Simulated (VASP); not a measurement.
# YRh (Pm-3m) in VASP: notebook, part 2 of 2

VASP 6.6.1. Earlier steps stand in the parts before.

## (4) Electric field gradients, r2SCAN (volume scaled by 0.85, PAW files)

Input file POSCAR:

```
YRh
1.0
    3.2376205361      0.0000000000      0.0000000000
    0.0000000000      3.2376205361      0.0000000000
    0.0000000000      0.0000000000      3.2376205361
Y Rh
1 1
Direct
    0.5000000000      0.5000000000      0.5000000000
    0.0000000000      0.0000000000      0.0000000000
```

Input file INCAR.step1:

```
PREC     = Accurate       # precision mode
ENCUT    = 520            # plane-wave cutoff, eV
ISMEAR   = -1             # smearing method
SIGMA    = 0.05           # smearing width, eV
LREAL    = False          # projectors in reciprocal space
LASPH    = True           # aspherical terms in the spheres
NELM     = 60             # most SCF steps
NBANDS   = 20             # bands
GGA      = PE             # functional
ALGO     = Normal         # electronic algorithm
EDIFF    = 1E-4           # SCF threshold, eV
LWAVE    = True           # write WAVECAR
LCHARG   = False          # write CHGCAR
```

Input file INCAR.step2:

```
PREC     = Accurate       # precision mode
ENCUT    = 520            # plane-wave cutoff, eV
EDIFF    = 1E-8           # SCF threshold, eV
ISMEAR   = -1             # smearing method
SIGMA    = 0.05           # smearing width, eV
LREAL    = False          # projectors in reciprocal space
LASPH    = True           # aspherical terms in the spheres
NELM     = 60             # most SCF steps
ALGO     = Normal         # electronic algorithm
ISIF     = 2              # what is computed and relaxed
LWAVE    = False          # write WAVECAR
LCHARG   = False          # write CHGCAR
METAGGA  = R2SCAN         # meta-GGA
LMIXTAU  = True         
LEFG     = True         
NBANDS   = 20             # bands
ISTART   = 1
```

Input file KPOINTS:

```
Automatic mesh
0
Gamma
  11 11 11
```

Potentials or basis: VASP PAW PBE potentials, release 64 (Y_sv, Rh_pv).

Started as:

```console
cat potpaw_PBE.64/Y_sv/POTCAR potpaw_PBE.64/Rh_pv/POTCAR > POTCAR
cp INCAR.step1 INCAR
mpirun -np 1 vasp_std > vasp.out
cp INCAR.step2 INCAR
mpirun -np 1 vasp_std > vasp.out
```

OUTCAR:

```text
PREC = Accurate
   ENCUT = 520
   EDIFF = 1E-8
   ISMEAR = -1
   LREAL = False
   LASPH = True
   NELM = 60
   ISIF = 2
   METAGGA = R2SCAN
   ISTART = 1

 ion  position               nearest neighbor table
   1  0.500  0.500  0.500-   2 2.80   2 2.80   2 2.80   2 2.80   2 2.80   2 2.80   2 2.80   2 2.80

   2  0.000  0.000  0.000-   1 2.80   1 2.80   1 2.80   1 2.80   1 2.80   1 2.80   1 2.80   1 2.80

  LATTYP: Found a simple cubic cell.
 ALAT       =     3.2376205361

  Lattice vectors:

 A1 = (   3.2376205361,   0.0000000000,   0.0000000000)
 A2 = (   0.0000000000,   3.2376205361,   0.0000000000)
 A3 = (   0.0000000000,   0.0000000000,   3.2376205361)

Analysis of symmetry for initial positions (statically):
=====================================================================
 Subroutine PRICEL returns:
 Original cell was already a primitive cell.

 Routine SETGRP: Setting up the symmetry group for a
 simple cubic supercell.

[... 740 lines left out ...]
  volume of cell :       33.94
      direct lattice vectors                 reciprocal lattice vectors
     3.237620536  0.000000000  0.000000000     0.308868809  0.000000000  0.000000000
     0.000000000  3.237620536  0.000000000     0.000000000  0.308868809  0.000000000
     0.000000000  0.000000000  3.237620536     0.000000000  0.000000000  0.308868809

 POSITION                                       TOTAL-FORCE (eV/Angst)
 -----------------------------------------------------------------------------------
      1.61881      1.61881      1.61881         0.000000      0.000000      0.000000
      0.00000      0.00000      0.00000         0.000000      0.000000      0.000000
 -----------------------------------------------------------------------------------
    total drift:                                0.000000      0.000000     -0.000000

  FREE ENERGIE OF THE ION-ELECTRON SYSTEM (eV)
  ---------------------------------------------------
  free  energy   TOTEN  =       -45.7915951868 eV

  energy  without entropy=      -45.7867388054  energy(sigma->0) =      -45.78916700

 Electric field gradients (V/A^2)
---------------------------------------------------------------------
 ion       V_xx      V_yy      V_zz      V_xy      V_xz      V_yz
---------------------------------------------------------------------
   1       0.000     0.000    -0.000    -0.000     0.000    -0.000
   2      -0.000     0.000    -0.000    -0.000     0.000     0.000
---------------------------------------------------------------------

 Electric field gradients after diagonalization (V/A^2)
 (convention: |V_zz| > |V_xx| > |V_yy|)
----------------------------------------------------------------------
 ion       V_xx      V_yy      V_zz     asymmetry (V_yy - V_xx)/ V_zz
----------------------------------------------------------------------
   1       0.000     0.000    -0.000       0.084
   2      -0.000    -0.000     0.000       0.516
----------------------------------------------------------------------

           NMR quadrupolar parameters

 Cq : quadrupolar parameter    Cq=e*Q*V_zz/h
 eta: asymmetry parameters     (V_yy - V_xx)/ V_zz
 Q  : nuclear electric quadrupole moment in mb (millibarn)
----------------------------------------------------------------------
 ion       Cq(MHz)       eta       Q (mb)
----------------------------------------------------------------------
   1      -0.000       0.084       1.000
   2       0.000       0.516       1.000
----------------------------------------------------------------------
```

OSZICAR.step1:

```text
N       E                     dE             d eps       ncg     rms          rms(c)
DAV:   1     0.211891495833E+03    0.21189E+03   -0.15058E+04  2240   0.137E+03
DAV:   2    -0.664769725945E+01   -0.21854E+03   -0.21335E+03  2440   0.388E+02
DAV:   3    -0.150693407970E+02   -0.84216E+01   -0.83378E+01  3556   0.661E+01
DAV:   4    -0.152745267246E+02   -0.20519E+00   -0.20483E+00  2648   0.731E+00
DAV:   5    -0.152771509360E+02   -0.26242E-02   -0.26241E-02  2792   0.730E-01    0.459E+01
DAV:   6    -0.149404085795E+02    0.33674E+00   -0.45406E-01  2752   0.561E+00    0.280E+01
DAV:   7    -0.149169069439E+02    0.23502E-01   -0.70771E-01  3092   0.520E+00    0.437E+00
DAV:   8    -0.149046427678E+02    0.12264E-01   -0.27112E-01  2572   0.294E+00    0.200E+00
DAV:   9    -0.148918222776E+02    0.12820E-01   -0.78545E-02  2548   0.219E+00    0.479E-01
DAV:  10    -0.148916423002E+02    0.17998E-03   -0.14502E-03  2580   0.312E-01    0.169E-01
DAV:  11    -0.148916488725E+02   -0.65723E-05   -0.17151E-04  2240   0.107E-01
   1 F= -.14891649E+02 E0= -.14888800E+02  d E =-.569857E-02
```

Run time: 41 s. Hardware: 1 thread of Intel Xeon 6975P-C (Granite Rapids), shared host; peak memory 0.18 GiB.

Results:

| Item | Value |
| --- | --- |
| Free energy | -45.7916 eV |
| Pressure | 27.0 GPa |
| Band gap on the k mesh | none (metal or under the smearing width) |

Levels at points of the mesh, in eV from the Fermi level:
| k point | band 9 | band 10 | band 11 | band 12 | band 13 | band 14 | band 15 | band 16 | band 17 | band 18 |
| --- | --- | --- | --- | --- | --- | --- | --- | --- | --- | --- |
| (0.00, 0.00, 0.00) | -5.17 | -5.17 | -2.29 | -2.29 | -2.29 | 2.62 | 2.62 | 7.00 | 7.00 | 7.00 |

Electric field gradients, principal values (V/Å²):
```tsv
atom	Vxx	Vyy	Vzz
1 Y	0.000	0.000	0.000
2 Rh	0.000	0.000	0.000
```

Caveat: so large a pressure means that the cell lies far from this level's equilibrium, or that cutoff or potentials fall short; the potentials were made for another functional, which shifts forces and pressure.

## (5) Electric field gradients, r2SCAN (volume scaled by 1, PAW files)

Input file POSCAR:

```
YRh
1.0
    3.4178497800      0.0000000000      0.0000000000
    0.0000000000      3.4178497800      0.0000000000
    0.0000000000      0.0000000000      3.4178497800
Y Rh
1 1
Direct
    0.5000000000      0.5000000000      0.5000000000
    0.0000000000      0.0000000000      0.0000000000
```

Input file INCAR.step1:

```
SYSTEM = YRh
  PREC = Accurate
  ENCUT = 520
  ISMEAR = -1
  SIGMA = 0.05
  LREAL = .FALSE.
  LASPH = .TRUE.
  NELM = 60
  NBANDS = 20
  GGA = PE
  ALGO = Normal
  EDIFF = 1E-4
  LWAVE = .TRUE.
  LCHARG = .FALSE.
```

Input file INCAR.step2:

```
SYSTEM = YRh
  PREC = Accurate
  ENCUT = 520
  EDIFF = 1E-8
  ISMEAR = -1
  SIGMA = 0.05
  LREAL = .FALSE.
  LASPH = .TRUE.
  NELM = 60
  ALGO = Normal
  ISIF = 2
  LWAVE = .FALSE.
  LCHARG = .FALSE.
  METAGGA = R2SCAN
  LMIXTAU = .TRUE.
  LEFG = .TRUE.
  NBANDS = 20
  ISTART = 1
```

Input file KPOINTS:

```
Automatic mesh
0
G
  11 11 11
  0 0 0
```

Potentials or basis: VASP PAW PBE potentials, release 64 (Y_sv, Rh_pv).

Started as:

```console
cat potpaw_PBE.64/Y_sv/POTCAR potpaw_PBE.64/Rh_pv/POTCAR > POTCAR
cp INCAR.step1 INCAR
mpirun -np 1 vasp_std > vasp.out
cp INCAR.step2 INCAR
mpirun -np 1 vasp_std > vasp.out
```

OUTCAR:

```text
SYSTEM = YRh
   PREC = Accurate
   ENCUT = 520
   EDIFF = 1E-8
   ISMEAR = -1
   LREAL = .FALSE.
   LASPH = .TRUE.
   NELM = 60
   ISIF = 2
   METAGGA = R2SCAN
   ISTART = 1

 ion  position               nearest neighbor table
   1  0.500  0.500  0.500-   2 2.96   2 2.96   2 2.96   2 2.96   2 2.96   2 2.96   2 2.96   2 2.96

   2  0.000  0.000  0.000-   1 2.96   1 2.96   1 2.96   1 2.96   1 2.96   1 2.96   1 2.96   1 2.96

  LATTYP: Found a simple cubic cell.
 ALAT       =     3.4178497800

  Lattice vectors:

 A1 = (   3.4178497800,   0.0000000000,   0.0000000000)
 A2 = (   0.0000000000,   3.4178497800,   0.0000000000)
 A3 = (   0.0000000000,   0.0000000000,   3.4178497800)

Analysis of symmetry for initial positions (statically):
=====================================================================
 Subroutine PRICEL returns:
 Original cell was already a primitive cell.

 Routine SETGRP: Setting up the symmetry group for a
 simple cubic supercell.

 Subroutine GETGRP returns: Found 48 space group operations
 (whereof 48 operations were pure point group operations)
 out of a pool of 48 trial point group operations.

The static configuration has the point symmetry O_h .

Analysis of symmetry for dynamics (positions and initial velocities):
=====================================================================
 Subroutine PRICEL returns:
 Original cell was already a primitive cell.

 Routine SETGRP: Setting up the symmetry group for a
 simple cubic supercell.

 Subroutine GETGRP returns: Found 48 space group operations
 (whereof 48 operations were pure point group operations)
[... 159 lines left out ...]
  band No.  band energies     occupation
      1     -40.6993      2.00000
      2     -40.6993      2.00000
      3     -40.6993      2.00000
      4     -37.1000      2.00000
      5     -16.2494      2.00000
      6     -16.2494      2.00000
[... 541 lines left out ...]
     19      13.9344      0.00000
     20      18.0158      0.00000

 [... further k-points ...]

------------------------ aborting loop because EDIFF is reached ----------------------------------------

  FORCE on cell =-STRESS in cart. coord.  units (eV):
  Direction    XX          YY          ZZ          XY          YZ          ZX
  --------------------------------------------------------------------------------------
  -------------------------------------------------------------------------------------
  Total        0.0010792      0.0010792      0.0010792     -0.0000000     -0.0000000     -0.0000000
  in kB        0.0433070      0.0433070      0.0433070     -0.0000000     -0.0000000     -0.0000000
  external PRESSURE =       0.0433070 kB  Pullay stress =       0.0000000 kB

 VOLUME and BASIS-vectors are now :
 -----------------------------------------------------------------------------
  energy-cutoff  :      520.00
  volume of cell :       39.93
      direct lattice vectors                 reciprocal lattice vectors
     3.417849780  0.000000000  0.000000000     0.292581613  0.000000000  0.000000000
     0.000000000  3.417849780  0.000000000     0.000000000  0.292581613  0.000000000
     0.000000000  0.000000000  3.417849780     0.000000000  0.000000000  0.292581613

 POSITION                                       TOTAL-FORCE (eV/Angst)
 -----------------------------------------------------------------------------------
      1.70892      1.70892      1.70892         0.000000      0.000000      0.000000
      0.00000      0.00000      0.00000         0.000000      0.000000      0.000000
 -----------------------------------------------------------------------------------
    total drift:                               -0.000000      0.000000      0.000000

  FREE ENERGIE OF THE ION-ELECTRON SYSTEM (eV)
  ---------------------------------------------------
  free  energy   TOTEN  =       -46.2307243505 eV

  energy  without entropy=      -46.2268689152  energy(sigma->0) =      -46.22879663

 Electric field gradients (V/A^2)
---------------------------------------------------------------------
 ion       V_xx      V_yy      V_zz      V_xy      V_xz      V_yz
---------------------------------------------------------------------
   1      -0.000    -0.000     0.000    -0.000    -0.000    -0.000
   2      -0.000    -0.000     0.000     0.000    -0.000     0.000
---------------------------------------------------------------------

 Electric field gradients after diagonalization (V/A^2)
 (convention: |V_zz| > |V_xx| > |V_yy|)
----------------------------------------------------------------------
 ion       V_xx      V_yy      V_zz     asymmetry (V_yy - V_xx)/ V_zz
----------------------------------------------------------------------
   1      -0.000    -0.000     0.000       0.301
   2      -0.000    -0.000     0.000       0.065
----------------------------------------------------------------------

           NMR quadrupolar parameters

 Cq : quadrupolar parameter    Cq=e*Q*V_zz/h
 eta: asymmetry parameters     (V_yy - V_xx)/ V_zz
 Q  : nuclear electric quadrupole moment in mb (millibarn)
----------------------------------------------------------------------
 ion       Cq(MHz)       eta       Q (mb)
----------------------------------------------------------------------
   1       0.000       0.301       1.000
   2       0.000       0.065       1.000
----------------------------------------------------------------------
```

OSZICAR.step1:

```text
N       E                     dE             d eps       ncg     rms          rms(c)
DAV:   1     0.204130690284E+03    0.20413E+03   -0.14944E+04  2240   0.133E+03
DAV:   2    -0.765553925351E+01   -0.21179E+03   -0.20643E+03  2468   0.373E+02
DAV:   3    -0.157177417781E+02   -0.80622E+01   -0.79833E+01  3588   0.630E+01
DAV:   4    -0.158920335311E+02   -0.17429E+00   -0.17407E+00  2716   0.662E+00
DAV:   5    -0.158955838875E+02   -0.35504E-02   -0.35496E-02  2848   0.744E-01    0.345E+01
DAV:   6    -0.154640885433E+02    0.43150E+00   -0.53057E-01  2700   0.489E+00    0.233E+01
DAV:   7    -0.154804352026E+02   -0.16347E-01   -0.16881E+00  2800   0.960E+00    0.429E+00
DAV:   8    -0.153965190773E+02    0.83916E-01   -0.10270E+00  2548   0.545E+00    0.290E+00
DAV:   9    -0.153762114428E+02    0.20308E-01   -0.14466E-01  2448   0.179E+00    0.279E-01
DAV:  10    -0.153759182525E+02    0.29319E-03   -0.71085E-03  2516   0.469E-01    0.874E-02
DAV:  11    -0.153758299971E+02    0.88255E-04   -0.58828E-04  2204   0.138E-01
   1 F= -.15375830E+02 E0= -.15373505E+02  d E =-.464914E-02
```

Wall time 84 s (1 thread of Intel Xeon 6975P-C (Granite Rapids), shared host); peak memory 0.21 GiB.

Results:

* Free energy: -46.2307 eV
* Pressure: 0.0 GPa
* Band gap on the k mesh: none (metal or under the smearing width)

Electric field gradients, principal values (V/Å²):
```
atom    Vxx    Vyy    Vzz
 1 Y  0.000  0.000  0.000
2 Rh  0.000  0.000  0.000
```

Caveat: the PAW data sets were made with another functional, which shifts forces and pressure a little.

## (6) The runs side by side

```csv
cell,gap on the mesh (eV),pressure (GPa)
"volume scaled by 0.5, PAW files",none,336.3
"volume scaled by 0.75, PAW files",none,61.9
"volume scaled by 0.85, PAW files",none,27.0
"volume scaled by 1, PAW files",none,0.0
```

Alike in all rows: task electric field gradients; level r2SCAN; potentials or basis VASP PAW PBE potentials, release 64 (Y_sv, Rh_pv); no spin polarisation; k mesh 11 × 11 × 11; cutoff (eV) 520; smearing fermi-dirac 0.05 eV.

Caveats: so large a pressure means that the cell lies far from this level's equilibrium, or that cutoff or potentials fall short (some runs); the potentials were made for another functional, which shifts forces and pressure (some runs); the cell as given lies far from equilibrium (some runs); the PAW data sets were made with another functional, which shifts forces and pressure a little (some runs).

Absolute energies hang on the potentials; compare differences alone.
